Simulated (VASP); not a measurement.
These are r2SCAN meta-GGA, VASP's PBE PAW potentials (set 64) (plane waves; VASP) values and carry that method's errors.

VASP input:

**INCAR**
```
! general
SYSTEM  = KI
PREC    = Accurate
ENCUT   = 480
LREAL   = F   ! projection in real space or not
LASPH   = T

! electronic loop
EDIFF   = 1E-7   ! SCF stop (eV)
NELM    = 100
ALGO    = Normal   ! blocked Davidson
LMAXMIX = 4
LMIXTAU = T

! smearing
ISMEAR  = 0   ! Gaussian
SIGMA   = 0.05

! functional
METAGGA = R2SCAN

! ions
ISIF    = 2   ! forces and stress, cell fixed

! output
LWAVE   = F
LCHARG  = F
```

POSCAR:
```
KI
1
    0.0000000000     3.5481924204     3.5481924204
    3.5481924204     0.0000000000     3.5481924204
    3.5481924204     3.5481924204     0.0000000000
K I
1 1
Direct
  0.0035229206  -0.0035229206  -0.0035229206
  0.5000000000   0.5000000000   0.5000000000
```

File KPOINTS:
```
Automatic mesh
0
Gamma
6 6 6
0 0 0
```

POTCAR, in this order: K_sv I (PBE.64 set). Program: vasp_std.

What VASP printed:

**OUTCAR**
```
 ion  position               nearest neighbor table
   1  0.004  0.996  0.996-   2 3.52   2 3.55   2 3.55   2 3.55   2 3.55   2 3.57
   2  0.500  0.500  0.500-   1 3.52   1 3.55   1 3.55   1 3.55   1 3.55   1 3.57
  LATTYP: Found a face centered cubic cell.
 ALAT       =     7.0963848408
 Subroutine PRICEL returns:
 Original cell was already a primitive cell.
 Subroutine GETGRP returns: Found  8 space group operations
The static configuration has the point symmetry C_4v.
The dynamic configuration has the point symmetry C_4v.
 Subroutine INISYM returns: Found  8 space group operations
 Subroutine IBZKPT returns following result:
 Found     30 irreducible k-points:

 Following reciprocal coordinates:
            Coordinates               Weight
  0.000000  0.000000  0.000000      1.000000
  0.166667  0.000000  0.000000      8.000000
  0.333333  0.000000  0.000000      8.000000
  0.500000  0.000000  0.000000      4.000000
  0.166667  0.166667  0.000000      4.000000
  0.000000  0.166667  0.166667      2.000000
  0.333333  0.166667  0.000000     16.000000
  0.000000  0.333333  0.166667      8.000000
  0.500000  0.166667  0.000000     16.000000
  0.000000  0.500000  0.166667      8.000000
 -0.333333  0.166667  0.000000     16.000000
  0.000000 -0.333333  0.166667      8.000000
 -0.166667  0.166667  0.000000      8.000000
  0.000000 -0.166667  0.166667      4.000000
  0.333333  0.333333  0.000000      4.000000
  0.000000  0.333333  0.333333      2.000000
  0.500000  0.333333  0.000000     16.000000
  0.000000  0.500000  0.333333      8.000000
 -0.333333  0.333333  0.000000      8.000000
  0.000000 -0.333333  0.333333      4.000000
  0.500000  0.500000  0.000000      2.000000
  0.000000  0.500000  0.500000      1.000000
  0.500000  0.333333  0.166667      8.000000
  0.166667  0.500000  0.333333      8.000000
  0.333333  0.166667  0.500000      8.000000
 -0.333333  0.333333  0.166667     16.000000
  0.333333  0.166667 -0.333333      8.000000
 -0.333333  0.500000  0.166667      4.000000
  0.166667 -0.333333  0.500000      4.000000
  0.500000  0.166667 -0.333333      4.000000
   k-points           NKPTS =     30   k-points in BZ     NKDIM =     30   number of bands    NBANDS=     12
   number of dos      NEDOS =    301   number of ions     NIONS =      2
   total plane-waves  NPLWV =  46656
   dimension x,y,z NGX =    36 NGY =   36 NGZ =   36
   dimension x,y,z NGXF=    72 NGYF=   72 NGZF=   72
   ions per type =               1   1
   PREC   = accura    normal or accurate (medium, high low for compatibility)
   ISTART =      0    job   : 0-new  1-cont  2-samecut
   ICHARG =      2    charge: 1-file 2-atom 10-const
   ISPIN  =      1    spin polarized calculation?
   LNONCOLLINEAR =      F non collinear calculations
   LSORBIT =      F    spin-orbit coupling
   INIWAV =      1    electr: 0-lowe 1-rand  2-diag
   ENCUT  =  480.0 eV  35.28 Ry    5.94 a.u.   8.96  8.96  8.96*2*pi/ulx,y,z
   NELM   =    100;   NELMIN=  2; NELMDL= -5     # of ELM steps
   EDIFF  = 0.1E-06   stopping-criterion for ELM
   LREAL  =      F    real-space projection
   NLSPLINE    = F    spline interpolate recip. space projectors
   LMAXMIX     =    4 max onsite mixed and CHGCAR
   VOSKOWN=      0    Vosko Wilk Nusair interpolation
   EDIFFG = 0.1E-05   stopping-criterion for IOM
   NSW    =      0    number of steps for IOM
   NBLOCK =      1;   KBLOCK =      1    inner block; outer block
   IBRION =     -1    ionic relax: 0-MD 1-quasi-New 2-CG
   NFREE  =      0    steps in history (QN), initial steepest desc. (CG)
   ISIF   =      2    stress and relaxation
   ISYM   =      2    0-nonsym 1-usesym 2-fastsym
   TEIN   =    0.0    initial temperature
   TEBEG  =    0.0;   TEEND  =   0.0 temperature during run
...
```

File OSZICAR:
```
       N       E                     dE             d eps       ncg     rms          rms(c)
DAV:   1     0.570250530395E+02    0.57025E+02   -0.64665E+03   720   0.109E+03
DAV:   2    -0.314800517590E+02   -0.88505E+02   -0.83126E+02   876   0.242E+02
DAV:   3    -0.370331956655E+02   -0.55531E+01   -0.55285E+01   972   0.569E+01
DAV:   4    -0.373351750034E+02   -0.30198E+00   -0.30141E+00  1288   0.113E+01
DAV:   5    -0.373374368758E+02   -0.22619E-02   -0.22618E-02   944   0.107E+00    0.311E+00
DAV:   6    -0.345599993015E+02    0.27774E+01   -0.11723E+00  1136   0.114E+01    0.247E+00
DAV:   7    -0.339154409226E+02    0.64456E+00   -0.31813E-01  1064   0.537E+00    0.104E+00
DAV:   8    -0.346239906397E+02   -0.70855E+00   -0.35785E-01   780   0.492E+00    0.600E-01
DAV:   9    -0.339516210868E+02    0.67237E+00   -0.22748E-01   720   0.447E+00    0.395E-01
DAV:  10    -0.339754225364E+02   -0.23801E-01   -0.53425E-02   728   0.292E+00    0.397E-01
DAV:  11    -0.339562489093E+02    0.19174E-01   -0.14990E-02   724   0.145E+00    0.182E-01
DAV:  12    -0.339577341378E+02   -0.14852E-02   -0.15920E-03   912   0.579E-01    0.120E-01
DAV:  13    -0.339818670583E+02   -0.24133E-01   -0.69780E-03   736   0.993E-01    0.385E-02
DAV:  14    -0.339826323733E+02   -0.76531E-03   -0.18826E-03   760   0.539E-01    0.187E-02
DAV:  15    -0.339827122702E+02   -0.79897E-04   -0.50090E-05  1184   0.765E-02    0.189E-02
DAV:  16    -0.339827936384E+02   -0.81368E-04   -0.44748E-06   916   0.236E-02    0.184E-02
DAV:  17    -0.339828019610E+02   -0.83226E-05   -0.52675E-05   784   0.927E-02    0.158E-02
DAV:  18    -0.339831277270E+02   -0.32577E-03   -0.18069E-04   752   0.174E-01    0.149E-02
DAV:  19    -0.339831887922E+02   -0.61065E-04   -0.65315E-05   752   0.918E-02    0.924E-03
DAV:  20    -0.339831892255E+02   -0.43328E-06   -0.21341E-06  1100   0.143E-02    0.753E-03
DAV:  21    -0.339831883190E+02    0.90646E-06   -0.83442E-07   804   0.114E-02    0.645E-03
DAV:  22    -0.339831893354E+02   -0.10164E-05   -0.44723E-07   792   0.779E-03    0.618E-03
DAV:  23    -0.339831894299E+02   -0.94459E-07   -0.54454E-07   768   0.113E-02
   1 F= -.33983189E+02 E0= -.33983189E+02  d E =-.346752E-20
```

**OUTCAR**
```
------------------------ aborting loop because EDIFF is reached ----------------------------------------
  FORCE on cell =-STRESS in cart. coord.  units (eV):
  Direction    XX          YY          ZZ          XY          YZ          ZX
  --------------------------------------------------------------------------------------
  Total       -0.0058650     -0.0112039     -0.0112039      0.0000000     -0.0000000      0.0000000
  in kB       -0.1051782     -0.2009226     -0.2009226      0.0000000     -0.0000000      0.0000000
  external PRESSURE =      -0.1690078 kB  Pullay stress =       0.0000000 kB
  volume of cell :       89.34
      direct lattice vectors                 reciprocal lattice vectors
     0.000000000  3.548192420  3.548192420    -0.140916822  0.140916822  0.140916822
     3.548192420  0.000000000  3.548192420     0.140916822 -0.140916822  0.140916822
     3.548192420  3.548192420  0.000000000     0.140916822  0.140916822 -0.140916822
 POSITION                                       TOTAL-FORCE (eV/Angst)
 -----------------------------------------------------------------------------------
      7.07138      3.54819      3.54819         0.028237      0.000000      0.000000
      3.54819      3.54819      3.54819        -0.028237      0.000000      0.000000
 -----------------------------------------------------------------------------------
    total drift:                                0.001020      0.000000      0.000000
  FREE ENERGIE OF THE ION-ELECTRON SYSTEM (eV)
  ---------------------------------------------------
  free  energy   TOTEN  =       -33.9831894299 eV

  energy  without entropy=      -33.9831894299  energy(sigma->0) =      -33.98318943
```
(Selected blocks of OUTCAR.)

File OUTCAR:
```
 val. band max:       -0.8225985042   @ k =   0.0000   0.0000   0.0000

 cond. band min:       3.7522861918   @ k =   0.0000   0.0000   0.0000


 Fermi energy:        -0.5092920339

 k-point     1 :       0.0000    0.0000    0.0000
  band No.  band energies     occupation
      1     -30.5043      2.00000
      2     -13.2175      2.00000
      3     -13.2173      2.00000
      4     -13.2173      2.00000
      5     -11.6152      2.00000
      6      -0.8226      2.00000
      7      -0.8226      2.00000
      8      -0.8226      2.00000
      9       3.7523      0.00000
     10       6.2329      0.00000
     11       6.2330      0.00000
     12       6.2330      0.00000

 k-point     2 :       0.1667    0.0000    0.0000
  band No.  band energies     occupation
      1     -30.5039      2.00000
      2     -13.2554      2.00000
      3     -13.2178      2.00000
      4     -13.2178      2.00000
      5     -11.5441      2.00000
      6      -1.2203      2.00000
      7      -0.9093      2.00000
      8      -0.9093      2.00000
      9       4.3589      0.00000
     10       6.1232      0.00000
     11       6.5348      0.00000
     12       6.5348      0.00000

 k-point     3 :       0.3333    0.0000    0.0000
  band No.  band energies     occupation
      1     -30.5030      2.00000
      2     -13.3239      2.00000
      3     -13.2188      2.00000
      4     -13.2187      2.00000
      5     -11.4074      2.00000
      6      -1.8475      2.00000
      7      -1.0712      2.00000
      8      -1.0712      2.00000
      9       5.0547      0.00000
     10       6.7630      0.00000
     11       7.2662      0.00000
     12       7.2663      0.00000

 k-point     4 :       0.5000    0.0000    0.0000
  band No.  band energies     occupation
      1     -30.5025      2.00000
      2     -13.3551      2.00000
      3     -13.2192      2.00000
      4     -13.2191      2.00000
      5     -11.3409      2.00000
      6      -2.1122      2.00000
...
```

Unless said otherwise, spin-orbit coupling is left out, though it shifts the bands of the heavy elements here.

The compound is KI in the rock salt structure. This cell was strained or had an atom moved on purpose.
